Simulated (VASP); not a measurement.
Calculation: HSE06 screened hybrid, VASP's PBE PAW potentials (set 64) (plane waves; VASP 6.6.1).

VASP input:

File KPOINTS:
```
Automatic mesh
0
Gamma
1 1 1
0 0 0
```

File POSCAR:
```
Mg32O31
1.0
  8.4869590160   0.0000000000   0.0000000000
  0.0000000000   8.4869590160   0.0000000000
  0.0000000000   0.0000000000   8.4869590160
Mg O
32 31
Cart
  4.2426150985   8.4823119714   8.4722981083
  6.3637979569   2.1217754858   0.0015191504
  6.3735130103   8.4845578508   2.1213634787
  8.4867357139   8.4856953103   8.4819885062
  2.1236494683   2.1210424137   0.0021265332
  4.2455184991   4.2399726006   8.3903032438
  6.3636570590   6.3618544645   0.0021656148
  2.1084607583   8.4843722817   2.1213579665
  4.2425915132   2.0232280367   2.1188524990
  6.4578242417   4.2430236115   2.1234170860
  4.2422853733   8.4843138668   4.2512764705
  6.3633722774   2.1211721971   4.2421348588
  6.3712889322   8.4859573495   6.3656452997
  0.0014577167   4.2422460668   8.4793425194
  2.1232421002   6.3599747134   0.0015767251
  8.4838269530   2.1100508690   2.1229778163
  2.0287454936   4.2396989955   2.1235740914
  4.2402872776   6.4543894913   2.1194643035
  8.4860529542   8.4863232986   4.2505113134
  2.1221555157   2.1205635990   4.2417587185
  4.2449784866   4.2395464874   4.3341414621
  6.3627057438   6.3635789263   4.2422182373
  2.1145917010   8.4852101873   6.3654015950
  4.2445611107   2.1079712815   6.3627786103
  6.3782156114   4.2428061255   6.3655087598
  8.4863865681   6.3750900587   2.1232778125
  0.0006866340   4.2426729193   4.2570930112
  2.1230177695   6.3613942244   4.2423763485
  8.4869100802   2.1152719070   6.3663732126
  2.1130387080   4.2402864255   6.3656801064
  4.2433905596   6.3727809600   6.3626253834
  0.0007822905   6.3706499601   6.3666395665
  6.3398607139   2.1440001649   2.1215903003
  8.4869558045   4.2422577067   2.1240180383
  8.4864508602   2.1280468715   4.2371819018
  2.1444226974   2.1422871901   2.1219170330
  6.3391968682   6.3396853793   2.1222870500
  8.4843453169   8.4856622044   2.1226022455
  4.2434173224   2.1419954034   4.2161273537
  6.3428672412   4.2425629589   4.2200269773
  8.4862629182   6.3573271225   4.2370334564
  6.3586841440   2.1279840613   6.3653578388
  0.0024644262   4.2427617489   6.3673514399
  8.4865191174   2.1282379172   0.0086513056
  2.1437187297   6.3391534031   2.1220245237
  4.2408456914   8.4829973892   2.1191560716
  2.1464104290   4.2402779920   4.2189252249
  4.2425720756   6.3382713076   4.2168501982
  6.3570882715   8.4849817710   4.2360267096
  2.1294934457   2.1274960017   6.3650081905
  4.2452811231   4.2399767177   6.3633404920
  6.3582245709   6.3568751928   6.3650901626
  8.4867195760   8.4864955500   6.3659663970
  4.2443976408   2.1419885748   0.0226293975
  6.3421083297   4.2424234723   0.0253806575
  0.0004412081   6.3563782797   0.0091949624
  2.1279367677   8.4850792123   4.2362615802
  2.1297362822   6.3548091004   6.3651754667
  4.2425664283   8.4839323517   6.3625933188
  2.1483972329   4.2404238930   0.0265847057
  4.2427073619   6.3380356019   0.0219885464
  6.3579239951   8.4848290770   0.0071848168
  2.1281047161   8.4846947047   0.0067512096
```

**INCAR**
```
! general
SYSTEM   = Mg32O31
PREC     = Normal
ENCUT    = 400
LREAL    = Auto
LASPH    = .True.
ISYM     = 0
NELECT   = 249.0

! electronic loop
EDIFF    = 1E-5   ! SCF stop (eV)
NELM     = 50   ! most electronic steps
NELMIN   = 4
ALGO     = Normal   ! blocked Davidson

! smearing
ISMEAR   = 0   ! Gaussian
SIGMA    = 0.05

! functional
GGA      = PE
LHFCALC  = .True.
AEXX     = 0.25
HFSCREEN = 0.2
PRECFOCK = Fast

! spin
ISPIN    = 2   ! spin-polarised
MAGMOM   = 63*0.0476
NUPDOWN  = 3

! ions
ISIF     = 0

! output
LWAVE    = .False.
LCHARG   = .False.
LORBIT   = 10
```

POTCAR, in this order: Mg O (PBE.64 set). Program: vasp_gam. Read from the step before: WAVECAR.

Output of the run:

**OSZICAR**
```
       N       E                     dE             d eps       ncg     rms          rms(c)
DAV:   1    -0.441475982098E+03   -0.44148E+03   -0.75917E+00   628   0.790E+00    0.163E+00
DAV:   2    -0.441535925895E+03   -0.59944E-01   -0.16199E-01   683   0.942E-01    0.104E+00
DAV:   3    -0.441523005537E+03    0.12920E-01   -0.13675E-02   696   0.278E-01    0.809E-01
DAV:   4    -0.441588195276E+03   -0.65190E-01   -0.13710E-02   683   0.389E-01    0.958E-01
DAV:   5    -0.441637977516E+03   -0.49782E-01   -0.31407E-02   720   0.629E-01    0.553E-01
DAV:   6    -0.441635875052E+03    0.21025E-02   -0.77626E-03   696   0.291E-01    0.335E-01
DAV:   7    -0.441634734478E+03    0.11406E-02   -0.98508E-04   688   0.104E-01    0.190E-01
DAV:   8    -0.441634320906E+03    0.41357E-03   -0.35447E-04   680   0.555E-02    0.104E-01
DAV:   9    -0.441634194426E+03    0.12648E-03   -0.94211E-05   683   0.356E-02    0.574E-02
DAV:  10    -0.441634156002E+03    0.38424E-04   -0.45119E-05   680   0.274E-02    0.314E-02
DAV:  11    -0.441634147223E+03    0.87786E-05   -0.18673E-05   443   0.157E-02
   1 F= -.44163415E+03 E0= -.44163415E+03  d E =-.423705E-11  mag=     3.0000
```

File OUTCAR:
```
------------------------ aborting loop because EDIFF is reached ----------------------------------------
  volume of cell :      611.30
      direct lattice vectors                 reciprocal lattice vectors
     8.486959016  0.000000000  0.000000000     0.117827834  0.000000000  0.000000000
     0.000000000  8.486959016  0.000000000     0.000000000  0.117827834  0.000000000
     0.000000000  0.000000000  8.486959016     0.000000000  0.000000000  0.117827834
  FREE ENERGIE OF THE ION-ELECTRON SYSTEM (eV)
  ---------------------------------------------------
  free  energy   TOTEN  =      -441.6341472232 eV

  energy  without entropy=     -441.6341472232  energy(sigma->0) =     -441.63414722

  exchange ACFDT corr.  =         0.00000000  see jH, gK, PRB 81, 115126

 total charge

# of ion       s       p       d       tot
------------------------------------------
    1        0.145   0.167   0.071   0.383
    2        0.146   0.168   0.072   0.386
    3        0.145   0.166   0.071   0.383
    4        0.147   0.166   0.071   0.384
    5        0.146   0.168   0.072   0.386
    6        0.149   0.174   0.072   0.396
    7        0.146   0.168   0.072   0.386
    8        0.145   0.166   0.071   0.383
    9        0.150   0.174   0.072   0.396
   10        0.150   0.174   0.072   0.395
   11        0.145   0.167   0.071   0.383
   12        0.146   0.168   0.072   0.386
   13        0.147   0.166   0.071   0.383
   14        0.145   0.167   0.071   0.383
   15        0.146   0.168   0.072   0.386
   16        0.145   0.166   0.071   0.383
   17        0.150   0.174   0.072   0.396
   18        0.150   0.174   0.072   0.396
   19        0.147   0.166   0.071   0.384
   20        0.146   0.168   0.072   0.386
   21        0.149   0.174   0.072   0.395
   22        0.146   0.168   0.072   0.386
   23        0.147   0.166   0.071   0.383
   24        0.145   0.167   0.071   0.382
   25        0.145   0.167   0.071   0.382
   26        0.145   0.167   0.071   0.383
   27        0.145   0.167   0.071   0.383
   28        0.146   0.168   0.072   0.386
   29        0.147   0.166   0.071   0.383
   30        0.145   0.167   0.071   0.383
   31        0.145   0.167   0.071   0.383
   32        0.147   0.166   0.071   0.383
   33        1.579   3.563   0.000   5.142
   34        1.581   3.584   0.000   5.165
   35        1.580   3.562   0.000   5.143
   36        1.579   3.563   0.000   5.142
   37        1.578   3.563   0.000   5.142
   38        1.580   3.564   0.000   5.144
   39        1.577   3.567   0.000   5.144
   40        1.578   3.566   0.000   5.144
   41        1.580   3.562   0.000   5.142
   42        1.580   3.564   0.000   5.144
   43        1.578   3.571   0.000   5.149
   44        1.580   3.562   0.000   5.142
   45        1.579   3.563   0.000   5.142
   46        1.581   3.584   0.000   5.165
   47        1.577   3.567   0.000   5.144
   48        1.578   3.566   0.000   5.144
   49        1.580   3.562   0.000   5.143
   50        1.580   3.564   0.000   5.144
   51        1.580   3.587   0.000   5.167
   52        1.580   3.564   0.000   5.144
   53        1.583   3.562   0.000   5.145
   54        1.578   3.566   0.000   5.144
   55        1.577   3.567   0.000   5.144
   56        1.580   3.562   0.000   5.143
   57        1.580   3.562   0.000   5.143
   58        1.580   3.564   0.000   5.144
   59        1.578   3.571   0.000   5.149
   60        1.578   3.566   0.000   5.144
   61        1.577   3.567   0.000   5.144
   62        1.580   3.562   0.000   5.143
   63        1.580   3.562   0.000   5.142
--------------------------------------------------
tot         53.646 115.941   2.283 171.870

 magnetization (x)

# of ion       s       p       d       tot
------------------------------------------
    1        0.008  -0.000  -0.000   0.008
    2        0.008  -0.000  -0.000   0.007
    3        0.008   0.000  -0.000   0.008
    4        0.010   0.000  -0.000   0.009
    5        0.008  -0.000  -0.000   0.007
    6        0.007   0.008   0.004   0.019
    7        0.008  -0.000  -0.000   0.007
    8        0.008   0.000  -0.000   0.008
    9        0.007   0.009   0.003   0.019
   10        0.007   0.009   0.003   0.019
   11        0.008  -0.000  -0.000   0.008
   12        0.008  -0.000  -0.000   0.007
   13        0.009   0.000  -0.000   0.009
   14        0.008  -0.000  -0.000   0.008
   15        0.008  -0.000  -0.000   0.007
   16        0.008   0.000  -0.000   0.008
   17        0.007   0.009   0.003   0.019
   18        0.007   0.009   0.003   0.019
   19        0.010   0.000  -0.000   0.009
   20        0.008  -0.000  -0.000   0.007
   21        0.007   0.009   0.004   0.020
   22        0.008  -0.000  -0.000   0.007
...
```
(Selected blocks of OUTCAR.)

The cell is charged, with a uniform compensating background. The supercell is sampled at Γ alone, which is coarse: total energies, pressure and levels can be off, energies of defects by several tenths of an eV.

The cell is a supercell with a defect, built from MgO (rock salt): vac_O, charge +1. NUPDOWN = 3 holds it in a quartet, an excited spin state: the ground state of this vacancy is a doublet, with one unpaired electron, so the energy and moments here aren't those of the ground state. The cell's shape comes from a PBE relaxation.
